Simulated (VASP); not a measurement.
Consider the following.

```
LiAsF6
1.0
    2.47442     1.42860     4.37938
   -2.47442     1.42860     4.37938
    0.00000    -2.85721     4.37938
Li As F
1 1 6
Direct
  0.50000   0.50000   0.50000
  0.00000   0.00000   0.00000
  0.88810   0.64998   0.22923
  0.11190   0.35002   0.77077
  0.22923   0.88810   0.64998
  0.77077   0.11190   0.35002
  0.64998   0.22923   0.88810
  0.35002   0.77077   0.11190
```

Method: PBEsol GGA, VASP's PBE PAW potentials (set 64) (plane waves; VASP). Run with 400 eV cut-off, 4×4×4 Γ-centred mesh, Gaussian smearing of 0.010 eV, potentials Li_sv As F.

At this cut-off the stress carries a Pulay error, which pulls relaxed volumes low.

Question: Which forces act on the atoms, in eV/Å?

Answer: 
| atom | Fx | Fy | Fz |
|---|---|---|---|
| Li1 | 0.000 | 0.000 | 0.000 |
| As2 | 0.000 | 0.000 | 0.000 |
| F3 | -0.073 | 0.168 | 0.129 |
| F4 | 0.073 | -0.168 | -0.129 |
| F5 | -0.109 | -0.147 | 0.129 |
| F6 | 0.109 | 0.147 | -0.129 |
| F7 | 0.182 | -0.021 | 0.129 |
| F8 | -0.182 | 0.021 | -0.129 |

Question: Give the stress tensor in GPa (positive for a compressed cell).

Answer: 
```
-12.87    0.00    0.00
  0.00  -12.87    0.00
  0.00    0.00  -12.94
```
The pressure is its mean diagonal, -12.90 GPa.

The structure comes from a computed database's LiAsF6 entry (R-3); how it stands against other phases isn't given here. The cell was not relaxed at this level.
